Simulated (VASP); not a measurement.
# Tl3Fe (I4/mmm) in VASP: single point with PBE

Aim: the single point of Tl3Fe with PBE.

Everything below comes from runs of VASP 6.6.1. Logs are shortened: lines on timing, memory, paths and dates and some standing lists are left out, and cuts for length are marked.

## 1. The cell of the first run

It takes space group I4/mmm (No. 139, tetragonal). Conventional cell: a = 4.530 Å, b = 4.530 Å, c = 9.772 Å, α = 90.00°, β = 90.00°, γ = 90.00°. Tl (site symmetry -4m2) has 8 Tl at 3.20 to 3.33 Å and 4 Fe at 3.33 Å within 4.2 Å. Within 4.2 Å of Tl (site symmetry 4/mmm) lie 4 Fe at 3.20 Å and 8 Tl at 3.33 Å. Fe (site symmetry 4/mmm) has 12 Tl at 3.20 to 3.33 Å within 4.2 Å.

## 2. Single point, PBE, collinear spin, ferromagnetic start

The input, POSCAR:

```
Tl3Fe
1.0
   -2.2648744650      2.2648744650      4.8858424564
    2.2648744650     -2.2648744650      4.8858424564
    2.2648744650      2.2648744650     -4.8858424564
Tl Fe
3 1
Direct
    0.2500000000      0.7500000000      0.5000000000
    0.7500000000      0.2500000000      0.5000000000
    0.5000000000      0.5000000000      0.0000000000
    0.0000000000      0.0000000000      0.0000000000
```

The input, INCAR.step1:

```
PREC = Accurate
ENCUT = 520
EDIFF = 1E-7
ISMEAR = -1
SIGMA = 0.03
LREAL = F
LASPH = T
NELM = 150
ALGO = Normal
ISIF = 2
LWAVE = F
LCHARG = T
ISPIN = 2
MAGMOM = 0 0 0 3.1
LMAXMIX = 4
GGA = PE
NBANDS = 36
KPAR = 4
```

The input, KPOINTS.step1:

```
Automatic mesh
0
Gamma
  10 10 10
```

The input, INCAR.step2:

```
PREC = Accurate
ENCUT = 520
EDIFF = 1E-7
ISMEAR = -5
SIGMA = 0.03
LREAL = F
LASPH = T
NELM = 150
ALGO = Normal
ISIF = 2
LWAVE = F
LCHARG = F
ISPIN = 2
MAGMOM = 0 0 0 3.1
LORBIT = 10
LMAXMIX = 4
GGA = PE
NBANDS = 36
NEDOS = 2001
ICHARG = 11
KPAR = 4
```

The input, KPOINTS.step2:

```
Automatic mesh
0
Gamma
  15 15 15
```

Potentials or basis: VASP PAW PBE potentials, release 64 (Tl_d, Fe).

Command:

```sh
> cat potpaw_PBE.64/Tl_d/POTCAR potpaw_PBE.64/Fe/POTCAR > POTCAR
> cp INCAR.step1 INCAR
> cp KPOINTS.step1 KPOINTS
> mpirun -np 4 vasp_std > vasp.out
> cp INCAR.step2 INCAR
> cp KPOINTS.step2 KPOINTS
> mpirun -np 4 vasp_std > vasp.out
```

OUTCAR:

```text
PREC = Accurate
   ENCUT = 520
   EDIFF = 1E-7
   ISMEAR = -5
   LREAL = F
   LASPH = T
   NELM = 150
   ISIF = 2
   ISPIN = 2
   LORBIT = 10
   GGA = PE
   ICHARG = 11

 ion  position               nearest neighbor table
   1  0.250  0.750  0.500-   2 3.20   2 3.20   2 3.20   2 3.20   4 3.33   3 3.33   4 3.33   3 3.33
                             4 3.33   4 3.33   3 3.33   3 3.33
   2  0.750  0.250  0.500-   1 3.20   1 3.20   1 3.20   1 3.20   4 3.33   3 3.33   4 3.33   4 3.33
                             3 3.33   3 3.33   4 3.33   3 3.33
   3  0.500  0.500  0.000-   4 3.20   4 3.20   4 3.20   4 3.20   2 3.33   1 3.33   2 3.33   2 3.33
                             1 3.33   1 3.33   2 3.33   1 3.33
   4  0.000  0.000  0.000-   3 3.20   3 3.20   3 3.20   3 3.20   2 3.33   1 3.33   2 3.33   1 3.33
                             2 3.33   2 3.33   1 3.33   1 3.33

  LATTYP: Found a body centered tetragonal cell.
 ALAT       =     4.5297489300
 C/A-ratio  =     2.1572243989

  Lattice vectors:

 A1 = (  -2.2648744650,   2.2648744650,   4.8858424564)
 A2 = (   2.2648744650,  -2.2648744650,   4.8858424564)
 A3 = (   2.2648744650,   2.2648744650,  -4.8858424564)

Analysis of symmetry for initial positions (statically):
=====================================================================
 Subroutine PRICEL returns:
 Original cell was already a primitive cell.

 Routine SETGRP: Setting up the symmetry group for a
 body centered tetragonal supercell.

 Subroutine GETGRP returns: Found 16 space group operations
 (whereof 16 operations were pure point group operations)
 out of a pool of 16 trial point group operations.

The static configuration has the point symmetry D_4h.

Analysis of symmetry for dynamics (positions and initial velocities):
=====================================================================
 Subroutine PRICEL returns:
 Original cell was already a primitive cell.

 Routine SETGRP: Setting up the symmetry group for a
 body centered tetragonal supercell.

 Subroutine GETGRP returns: Found 16 space group operations
 (whereof 16 operations were pure point group operations)
 out of a pool of 16 trial point group operations.

The dynamic configuration has the point symmetry D_4h.

Analysis of structural, dynamic, and magnetic symmetry:
=====================================================================
 Subroutine PRICEL returns:
 Original cell was already a primitive cell.

 Routine SETGRP: Setting up the symmetry group for a
 body centered tetragonal supercell.

 Subroutine GETGRP returns: Found 16 space group operations
 (whereof 16 operations were pure point group operations)
 out of a pool of 16 trial point group operations.

The overall configuration has the point symmetry D_4h.

 Subroutine INISYM returns: Found 16 space group operations
 (whereof 16 operations are pure point group operations),
 and found     1 'primitive' translations

----------------------------------------------------------------------------------------

                                     Primitive cell

  volume of cell :     100.2508

  direct lattice vectors                    reciprocal lattice vectors
    -2.264874465  2.264874465  4.885842456     0.000000000  0.220762787  0.102336497
     2.264874465 -2.264874465  4.885842456     0.220762787  0.000000000  0.102336497
     2.264874465  2.264874465 -4.885842456     0.220762787  0.220762787  0.000000000

  length of vectors
     5.842154499  5.842154499  5.842154499     0.243328927  0.243328927  0.312205728

  position of ions in fractional coordinates (direct lattice)
     0.250000000  0.750000000  0.500000000
     0.750000000  0.250000000  0.500000000
     0.500000000  0.500000000  0.000000000
     0.000000000  0.000000000  0.000000000

  ion indices of the primitive-cell ions
   primitive index   ion index
                 1           1
                 2           2
                 3           3
                 4           4

----------------------------------------------------------------------------------------

 KPOINTS: Automatic mesh

Automatic generation of k-mesh.
[... 25 lines left out ...]
  0.000000  0.000000  0.000000      1.000000
  0.066667  0.000000  0.000000      8.000000
  0.133333  0.000000  0.000000      8.000000
  0.200000 -0.000000  0.000000      8.000000
  0.266667  0.000000  0.000000      8.000000
  0.333333  0.000000 -0.000000      8.000000
[... 16 lines left out ...]
  0.133333  0.133333  0.000000      8.000000
  0.200000  0.133333 -0.000000     16.000000
 [... further k-points ...]
   k-points           NKPTS =    288   k-points in BZ     NKDIM =    288   number of bands    NBANDS=     36
   number of dos      NEDOS =   2001   number of ions     NIONS =      4
   total plane-waves  NPLWV = 110592
   dimension x,y,z NGX =    48 NGY =   48 NGZ =   48
   dimension x,y,z NGXF=    96 NGYF=   96 NGZF=   96
   ions per type =               3   1
   NGX,Y,Z   is equivalent  to a cutoff of  13.66, 13.66, 13.66 a.u.
   NGXF,Y,Z  is equivalent  to a cutoff of  27.32, 27.32, 27.32 a.u.
 SYSTEM =  unknown system
   PREC   = accura    normal or accurate (medium, high low for compatibility)
   ISTART =      0    job   : 0-new  1-cont  2-samecut
   ICHARG =     11    charge: 1-file 2-atom 10-const
   ISPIN  =      2    spin polarized calculation?
   LNONCOLLINEAR =      F non collinear calculations
   LSORBIT =      F    spin-orbit coupling
   LASPH  =      T    aspherical Exc in radial PAW
   ENCUT  =  520.0 eV  38.22 Ry    6.18 a.u.  10.86 10.86 10.86*2*pi/ulx,y,z
   NELM   =    150;   NELMIN=  2; NELMDL=  0     # of ELM steps
   EDIFF  = 0.1E-06   stopping-criterion for ELM
   LREAL  =      F    real-space projection
   EDIFFG = 0.1E-05   stopping-criterion for IOM
   NSW    =      0    number of steps for IOM
   IBRION =     -1    ionic relax: 0-MD 1-quasi-New 2-CG
   NFREE  =      0    steps in history (QN), initial steepest desc. (CG)
   ISIF   =      2    stress and relaxation
   ISYM   =      2    0-nonsym 1-usesym 2-fastsym
   POTIM  = 0.5000    time-step for ionic-motion
   TEBEG  =    0.0;   TEEND  =   0.0 temperature during run
   PSTRESS=    0.0 pullay stress
   NELECT =      47.0000    total number of electrons
   NUPDOWN=      -1.0000    fix difference up-down
   EMIN   =  10.00;   EMAX   =-10.00  energy-range for DOS
   EFERMI =   0.00;   METHOD = LEGACY
   ISMEAR =    -5;   SIGMA  =   0.03  broadening in eV -4-tet -1-fermi 0-gaus
   EFERMI_NEDOS =   21; number of points for ismear=-14 and -15
   IALGO  =     38    algorithm
   IMIX   =      4    mixing-type and parameters
     AMIX     =   0.40;   BMIX     =  1.00
     AMIX_MAG =   1.60;   BMIX_MAG =  1.00
  volume/ion in A,a.u.               =      25.06       169.13
  Fermi-wavevector in a.u.,A,eV,Ry     =   1.271779  2.403313 22.006349  1.617421
  Thomas-Fermi vector in A             =   2.404693
   LORBIT       =     10    0 simple, 1 ext, 2 COOP (PROOUT), +10 PAW based schemes
   GGA     = PE    functional components
   LHFCALC =     F    Hartree Fock is set to
   AEXX    =    0.0000 exact exchange contribution
   IVDW    =     0    specifies the selected vdW correction
   LEPSILON=     F    determine dielectric tensor
   LRPA    =     F    only Hartree local field effects (RPA)
 spin polarized calculation
 Fermi weights with tetrahedron method with Bloechl corrections
  energy-cutoff  :      520.00
  volume of cell :      100.25
 maximum number of plane-waves:      2730
 NGX is ok and might be reduce to    48

 number of electron      46.9999996 magnetization       2.8620468

 Free energy of the ion-electron system (eV)
  ---------------------------------------------------
  ext. energy  EPLUGINS =         0.00000000
  ---------------------------------------------------
  free energy    TOTEN  =       -12.64369012 eV

  energy without entropy =      -12.64369012  energy(sigma->0) =      -12.64369012

 E-fermi :   6.3507     XC(G=0): -10.4667

 val. band max:        6.4961371111   @ k =   0.3333   0.3333   0.0667
 cond. band min:       6.1781668685   @ k =  -0.2000  -0.2000   0.2000
 fundamental gap:     -0.3179702426
 Fermi energy:         6.3506891839

 spin component 1

 k-point     1 :       0.0000    0.0000    0.0000
  band No.  band energies     occupation
      1      -5.7522      1.00000
      2      -5.5458      1.00000
      3      -5.5162      1.00000
      4      -5.2783      1.00000
      5      -5.2783      1.00000
      6      -5.2589      1.00000
[... 901 lines left out ...]
     34      13.9415      0.00000
     35      16.4636      0.00000

 [... further k-points ...]

 spin component 2

 k-point     1 :       0.0000    0.0000    0.0000
  band No.  band energies     occupation
      1      -5.7650      1.00000
      2      -5.5551      1.00000
      3      -5.5261      1.00000
      4      -5.2859      1.00000
      5      -5.2859      1.00000
      6      -5.2705      1.00000
[... 901 lines left out ...]
     34      14.1451      0.00000
     35      16.5349      0.00000

 [... further k-points ...]

 [bands above 35 left out]

------------------------ aborting loop because EDIFF is reached ----------------------------------------

  FORCE on cell =-STRESS in cart. coord.  units (eV):
  Direction    XX          YY          ZZ          XY          YZ          ZX
  --------------------------------------------------------------------------------------
  -------------------------------------------------------------------------------------
  Total        0.4317630      0.4317630      0.2576996      0.0000000      0.0000000      0.0000000
  in kB        6.9003050      6.9003050      4.1184765      0.0000000      0.0000000      0.0000000
  external PRESSURE =       5.9730288 kB  Pullay stress =       0.0000000 kB

 VOLUME and BASIS-vectors are now :
 -----------------------------------------------------------------------------
  energy-cutoff  :      520.00
  volume of cell :      100.25
      direct lattice vectors                 reciprocal lattice vectors
    -2.264874465  2.264874465  4.885842456     0.000000000  0.220762787  0.102336497
     2.264874465 -2.264874465  4.885842456     0.220762787  0.000000000  0.102336497
     2.264874465  2.264874465 -4.885842456     0.220762787  0.220762787  0.000000000

 POSITION                                       TOTAL-FORCE (eV/Angst)
 -----------------------------------------------------------------------------------
      2.26487      0.00000      2.44292         0.000000      0.000000     -0.000000
      0.00000      2.26487      2.44292        -0.000000     -0.000000      0.000000
      0.00000      0.00000      4.88584         0.000000      0.000000      0.000000
      0.00000      0.00000      0.00000         0.000000      0.000000      0.000000
 -----------------------------------------------------------------------------------
    total drift:                                0.000000     -0.000000      0.000000

  FREE ENERGIE OF THE ION-ELECTRON SYSTEM (eV)
  ---------------------------------------------------
  free  energy   TOTEN  =       -12.6436901216 eV

  energy  without entropy=      -12.6436901216  energy(sigma->0) =      -12.64369012

 total charge

# of ion       s       p       d       tot
------------------------------------------
    1        1.140   0.457   9.642  11.239
    2        1.140   0.457   9.642  11.239
    3        1.146   0.442   9.642  11.230
    4        0.326   0.146   6.159   6.631
--------------------------------------------------
tot          3.752   1.502  35.086  40.340

 magnetization (x)

# of ion       s       p       d       tot
------------------------------------------
    1        0.020  -0.045  -0.001  -0.026
    2        0.020  -0.045  -0.001  -0.026
    3        0.008  -0.029  -0.001  -0.022
    4        0.058   0.006   2.936   3.000
--------------------------------------------------
tot          0.106  -0.113   2.933   2.926
```

Wall time 14 min (4 MPI ranks of Intel Xeon Platinum 8259CL at 2.50GHz (Skylake/Cascade Lake), shared host); peak memory 1.5 GiB.

What came out:

```yaml
Net_moment: 2.86 μB per cell
Site_moments: Tl -0.03, -0.02 (each value once); Fe +3.00 μB
Valence_electrons_inside_the_program's_atomic_spheres: Tl 11.24, 11.23 (each value once); Fe 6.63
```

Levels at points of the mesh, in eV from the Fermi level:
Spin up:
| k point | band 23 | band 24 | band 25 | band 26 | band 27 | band 28 |
| --- | --- | --- | --- | --- | --- | --- |
| (0.00, 0.00, 0.00) | -2.06 | -1.97 | 0.87 | 0.87 | 1.42 | 1.55 |
Spin down:
| k point | band 20 | band 21 | band 22 | band 23 | band 24 | band 25 |
| --- | --- | --- | --- | --- | --- | --- |
| (0.00, 0.00, 0.00) | -0.81 | -0.81 | -0.22 | 0.02 | 0.83 | 1.51 |

Caveat: spin-orbit coupling is left out, which moves the levels of the heavy elements.
